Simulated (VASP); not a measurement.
# CaMg (Pm-3m) in VASP: notebook

CaMg is run at these levels: r2SCAN; tasks: single point.

Program: VASP 6.6.1. These are calculated values, not measurements. Logs are shortened: lines on timing, memory, paths and dates and some standing lists are left out, and cuts for length are marked.

### Step 1. The cell of the first run

It takes space group Pm-3m (No. 221, cubic). Conventional cell: a = 3.962 Å, b = 3.962 Å, c = 3.962 Å, α = 90.00°, β = 90.00°, γ = 90.00°. Ca (site symmetry m-3m) has 8 Mg at 3.43 Å and 6 Ca at 3.96 Å within 4.5 Å. Within 4.5 Å of Mg (site symmetry m-3m) lie 8 Ca at 3.43 Å and 6 Mg at 3.96 Å.

### Step 2. Single point, r2SCAN

File POSCAR:

```
CaMg
1.0
    3.9620067586      0.0000000000      0.0000000000
    0.0000000000      3.9620067586      0.0000000000
    0.0000000000      0.0000000000      3.9620067586
Ca Mg
1 1
Direct
    0.0000000000      0.0000000000      0.0000000000
    0.5000000000      0.5000000000      0.5000000000
```

File INCAR.step1:

```
PREC     = Accurate       # precision mode
ENCUT    = 660            # plane-wave cutoff, eV
ISMEAR   = 1              # smearing method
SIGMA    = 0.1            # smearing width, eV
LREAL    = F              # projectors in reciprocal space
LASPH    = T              # aspherical terms in the spheres
NELM     = 120            # most SCF steps
NBANDS   = 13             # bands
GGA      = PE             # functional
ALGO     = Normal         # electronic algorithm
EDIFF    = 1E-5           # SCF threshold, eV
LWAVE    = T              # write WAVECAR
LCHARG   = F              # write CHGCAR
GGA_COMPAT= F
```

File INCAR.step2:

```
PREC     = Accurate       # precision mode
ENCUT    = 660            # plane-wave cutoff, eV
EDIFF    = 1E-6           # SCF threshold, eV
ISMEAR   = 1              # smearing method
SIGMA    = 0.1            # smearing width, eV
LREAL    = F              # projectors in reciprocal space
LASPH    = T              # aspherical terms in the spheres
NELM     = 120            # most SCF steps
ALGO     = Normal         # electronic algorithm
ISIF     = 2              # what is computed and relaxed
LWAVE    = F              # write WAVECAR
LCHARG   = T              # write CHGCAR
METAGGA  = R2SCAN         # meta-GGA
LMIXTAU  = T            
LELF     = T              # ELF
LVHAR    = T            
NBANDS   = 13             # bands
ISTART   = 1            
GGA_COMPAT= F
```

File KPOINTS:

```
Automatic mesh
0
Gamma
  6 6 6
```

Potentials or basis: VASP PAW PBE potentials, release 64 (Ca_sv, Mg).

On the command line:

```console
$ cat potpaw_PBE.64/Ca_sv/POTCAR potpaw_PBE.64/Mg/POTCAR > POTCAR
$ cp INCAR.step1 INCAR
$ mpirun -np 1 vasp_std > vasp.out
$ cp INCAR.step2 INCAR
$ mpirun -np 1 vasp_std > vasp.out
```

OUTCAR:

```text
PREC = Accurate
   ENCUT = 660
   EDIFF = 1E-6
   ISMEAR = 1
   LREAL = F
   LASPH = T
   NELM = 120
   ISIF = 2
   METAGGA = R2SCAN
   ISTART = 1

 ion  position               nearest neighbor table
   1  0.000  0.000  0.000-
   2  0.500  0.500  0.500-

  LATTYP: Found a simple cubic cell.
 ALAT       =     3.9620067586

  Lattice vectors:

 A1 = (   3.9620067586,   0.0000000000,   0.0000000000)
 A2 = (   0.0000000000,   3.9620067586,   0.0000000000)
 A3 = (   0.0000000000,   0.0000000000,   3.9620067586)

Analysis of symmetry for initial positions (statically):
=====================================================================
 Subroutine PRICEL returns:
 Original cell was already a primitive cell.

 Routine SETGRP: Setting up the symmetry group for a
 simple cubic supercell.

 Subroutine GETGRP returns: Found 48 space group operations
 (whereof 48 operations were pure point group operations)
 out of a pool of 48 trial point group operations.

The static configuration has the point symmetry O_h .

Analysis of symmetry for dynamics (positions and initial velocities):
=====================================================================
 Subroutine PRICEL returns:
 Original cell was already a primitive cell.

 Routine SETGRP: Setting up the symmetry group for a
 simple cubic supercell.

 Subroutine GETGRP returns: Found 48 space group operations
 (whereof 48 operations were pure point group operations)
 out of a pool of 48 trial point group operations.

The dynamic configuration has the point symmetry O_h .

 Subroutine INISYM returns: Found 48 space group operations
 (whereof 48 operations are pure point group operations),
 and found     1 'primitive' translations

----------------------------------------------------------------------------------------

                                     Primitive cell

  volume of cell :      62.1936

  direct lattice vectors                    reciprocal lattice vectors
     3.962006759  0.000000000  0.000000000     0.252397348  0.000000000  0.000000000
     0.000000000  3.962006759  0.000000000     0.000000000  0.252397348  0.000000000
     0.000000000  0.000000000  3.962006759     0.000000000  0.000000000  0.252397348

  length of vectors
     3.962006759  3.962006759  3.962006759     0.252397348  0.252397348  0.252397348

  position of ions in fractional coordinates (direct lattice)
     0.000000000  0.000000000  0.000000000
     0.500000000  0.500000000  0.500000000

  ion indices of the primitive-cell ions
   primitive index   ion index
                 1           1
                 2           2

----------------------------------------------------------------------------------------

 KPOINTS: Automatic mesh

Automatic generation of k-mesh.
 Grid dimensions read from file:
 generate k-points for:    6    6    6

 Generating k-lattice:

  Cartesian coordinates                     Fractional coordinates (reciprocal lattice)
     0.042066225  0.000000000  0.000000000     0.166666667  0.000000000  0.000000000
     0.000000000  0.042066225  0.000000000     0.000000000  0.166666667  0.000000000
     0.000000000  0.000000000  0.042066225     0.000000000  0.000000000  0.166666667

  Length of vectors
     0.042066225  0.042066225  0.042066225

  Shift w.r.t. Gamma in fractional coordinates (k-lattice)
     0.000000000  0.000000000  0.000000000

 Subroutine IBZKPT returns following result:
 ===========================================

 Found     20 irreducible k-points:

 Following reciprocal coordinates:
            Coordinates               Weight
  0.000000  0.000000  0.000000      1.000000
  0.166667  0.000000  0.000000      6.000000
  0.333333  0.000000  0.000000      6.000000
  0.500000  0.000000  0.000000      3.000000
  0.166667  0.166667  0.000000     12.000000
  0.333333  0.166667  0.000000     24.000000
[... 12 lines left out ...]
  0.500000  0.500000  0.333333      6.000000
  0.500000  0.500000  0.500000      1.000000
   k-points           NKPTS =     20   k-points in BZ     NKDIM =     20   number of bands    NBANDS=     13
   number of dos      NEDOS =    301   number of ions     NIONS =      2
   total plane-waves  NPLWV =  46656
   dimension x,y,z NGX =    36 NGY =   36 NGZ =   36
   dimension x,y,z NGXF=    72 NGYF=   72 NGZF=   72
   ions per type =               1   1
   NGX,Y,Z   is equivalent  to a cutoff of  15.11, 15.11, 15.11 a.u.
   NGXF,Y,Z  is equivalent  to a cutoff of  30.21, 30.21, 30.21 a.u.
 SYSTEM =  unknown system
   PREC   = accura    normal or accurate (medium, high low for compatibility)
   ISTART =      1    job   : 0-new  1-cont  2-samecut
   ICHARG =      0    charge: 1-file 2-atom 10-const
   ISPIN  =      1    spin polarized calculation?
   LNONCOLLINEAR =      F non collinear calculations
   LSORBIT =      F    spin-orbit coupling
   LASPH  =      T    aspherical Exc in radial PAW
   ENCUT  =  660.0 eV  48.51 Ry    6.96 a.u.   8.30  8.30  8.30*2*pi/ulx,y,z
   NELM   =    120;   NELMIN=  2; NELMDL=  0     # of ELM steps
   EDIFF  = 0.1E-05   stopping-criterion for ELM
   LREAL  =      F    real-space projection
   EDIFFG = 0.1E-04   stopping-criterion for IOM
   NSW    =      0    number of steps for IOM
   IBRION =     -1    ionic relax: 0-MD 1-quasi-New 2-CG
   NFREE  =      0    steps in history (QN), initial steepest desc. (CG)
   ISIF   =      2    stress and relaxation
   ISYM   =      2    0-nonsym 1-usesym 2-fastsym
   POTIM  = 0.5000    time-step for ionic-motion
   TEBEG  =    0.0;   TEEND  =   0.0 temperature during run
   PSTRESS=    0.0 pullay stress
   NELECT =      12.0000    total number of electrons
   NUPDOWN=      -1.0000    fix difference up-down
   EMIN   =  10.00;   EMAX   =-10.00  energy-range for DOS
   EFERMI =   0.00;   METHOD = LEGACY
   ISMEAR =     1;   SIGMA  =   0.10  broadening in eV -4-tet -1-fermi 0-gaus
   EFERMI_NEDOS =   21; number of points for ismear=-14 and -15
   IALGO  =     38    algorithm
   IMIX   =      4    mixing-type and parameters
     AMIX     =   0.40;   BMIX     =  1.00
     AMIX_MAG =   1.60;   BMIX_MAG =  1.00
  volume/ion in A,a.u.               =      31.10       209.85
  Fermi-wavevector in a.u.,A,eV,Ry     =   0.945990  1.787663 12.175823  0.894898
  Thomas-Fermi vector in A             =   2.073945
   LORBIT       =      0    0 simple, 1 ext, 2 COOP (PROOUT), +10 PAW based schemes
   METAGGA = R2SCAN    functional components
   LHFCALC =     F    Hartree Fock is set to
   AEXX    =    0.0000 exact exchange contribution
   IVDW    =     0    specifies the selected vdW correction
   LEPSILON=     F    determine dielectric tensor
   LRPA    =     F    only Hartree local field effects (RPA)
 non-spin polarized calculation
 Methfessel and Paxton  Order N= 1 SIGMA  =   0.10
  energy-cutoff  :      660.00
  volume of cell :       62.19
 maximum number of plane-waves:      2440
 NGX is ok and might be reduce to    36
   NGX = 17   NGY = 17   NGZ = 17

 number of electron      12.0000002 magnetization

 Free energy of the ion-electron system (eV)
  ---------------------------------------------------
  ext. energy  EPLUGINS =         0.00000000
  ---------------------------------------------------
  free energy    TOTEN  =       -11.31907698 eV

  energy without entropy =      -11.31524415  energy(sigma->0) =      -11.31779937

 E-fermi :   2.1563     XC(G=0):  -8.6854

 val. band max:        2.1472375819   @ k =   0.3333   0.3333   0.1667
 cond. band min:       2.2830940006   @ k =   0.3333   0.3333   0.3333
 fundamental gap:      0.1358564187
 Fermi energy:         2.1563311902

 k-point     1 :       0.0000    0.0000    0.0000
  band No.  band energies     occupation
      1     -41.0653      2.00000
      2     -21.1586      2.00000
      3     -21.1586      2.00000
      4     -21.1586      2.00000
      5      -3.2679      2.00000
      6       3.3958     -0.00000
      7       3.3958     -0.00000
      8       6.4654      0.00000
      9       6.4654      0.00000
     10       6.4654      0.00000
     11       6.4958      0.00000
     12       6.4958      0.00000
     13       6.4958      0.00000

 k-point     2 :       0.1667    0.0000    0.0000
  band No.  band energies     occupation
      1     -41.0642      2.00000
      2     -21.1773      2.00000
      3     -21.1569      2.00000
      4     -21.1569      2.00000
      5      -2.9626      2.00000
      6       2.7662     -0.00000
      7       3.5682     -0.00000
      8       5.5971      0.00000
      9       5.5971      0.00000
     10       6.2157      0.00000
     11       6.5105      0.00000
     12       7.5638      0.00000
     13       7.5638      0.00000

 k-point     3 :       0.3333    0.0000    0.0000
  band No.  band energies     occupation
      1     -41.0621      2.00000
      2     -21.2146      2.00000
      3     -21.1536      2.00000
      4     -21.1536      2.00000
      5      -2.0809      2.00000
      6       1.1157      2.00000
      7       3.9882     -0.00000
      8       5.0056      0.00000
      9       5.0056      0.00000
     10       6.6041      0.00000
     11       6.6935      0.00000
     12       8.8049      0.00000
     13       8.8049      0.00000
[... 241 lines left out ...]
 k-point    19 :       0.5000    0.5000    0.3333
  band No.  band energies     occupation
      1     -41.0538      2.00000
      2     -21.2165      2.00000
      3     -21.2165      2.00000
      4     -21.1972      2.00000
      5       1.2630      2.00000
      6       1.8680      2.00035
      7       1.8680      2.00035
      8       4.1536     -0.00000
      9       5.0279      0.00000
     10       5.1307      0.00000
     11       5.1307      0.00000
     12       7.2980      0.00000
     13       7.6153      0.00000

 k-point    20 :       0.5000    0.5000    0.5000
  band No.  band energies     occupation
      1     -41.0528      2.00000
      2     -21.2143      2.00000
      3     -21.2143      2.00000
      4     -21.2143      2.00000
      5       1.9018      2.00188
      6       1.9018      2.00188
      7       1.9018      2.00188
      8       3.9268     -0.00000
      9       5.0435      0.00000
     10       5.0435      0.00000
     11       5.0435      0.00000
     12       7.3131      0.00000
     13       7.3131      0.00000

------------------------ aborting loop because EDIFF is reached ----------------------------------------

  FORCE on cell =-STRESS in cart. coord.  units (eV):
  Direction    XX          YY          ZZ          XY          YZ          ZX
  --------------------------------------------------------------------------------------
  -------------------------------------------------------------------------------------
  Total        0.1749429      0.1749429      0.1749429      0.0000000      0.0000000      0.0000000
  in kB        4.5067269      4.5067269      4.5067269      0.0000000      0.0000000      0.0000000
  external PRESSURE =       4.5067269 kB  Pullay stress =       0.0000000 kB

 VOLUME and BASIS-vectors are now :
 -----------------------------------------------------------------------------
  energy-cutoff  :      660.00
  volume of cell :       62.19
      direct lattice vectors                 reciprocal lattice vectors
     3.962006759  0.000000000  0.000000000     0.252397348  0.000000000  0.000000000
     0.000000000  3.962006759  0.000000000     0.000000000  0.252397348  0.000000000
     0.000000000  0.000000000  3.962006759     0.000000000  0.000000000  0.252397348

 POSITION                                       TOTAL-FORCE (eV/Angst)
 -----------------------------------------------------------------------------------
      0.00000      0.00000      0.00000         0.000000      0.000000      0.000000
      1.98100      1.98100      1.98100         0.000000      0.000000      0.000000
 -----------------------------------------------------------------------------------
    total drift:                                0.000000      0.000000     -0.000000

  FREE ENERGIE OF THE ION-ELECTRON SYSTEM (eV)
  ---------------------------------------------------
  free  energy   TOTEN  =       -11.3190769834 eV

  energy  without entropy=      -11.3152441510  energy(sigma->0) =      -11.31779937
```

Wall time 85 s (1 thread of Intel Xeon 8481C, shared host); peak memory 0.22 GiB.

What came out:

```
Free energy            : -11.3191 eV
Pressure               : 0.5 GPa
Band gap on the k mesh : zero (bands 6 and 7 overlap by 1.63 eV)
```

Caveat: the PAW data sets were made with another functional, which shifts forces and pressure a little.

(Part 1 of 2 ends here.)

The gap in the log of VASP goes by the Fermi energy; the results here count the filled bands.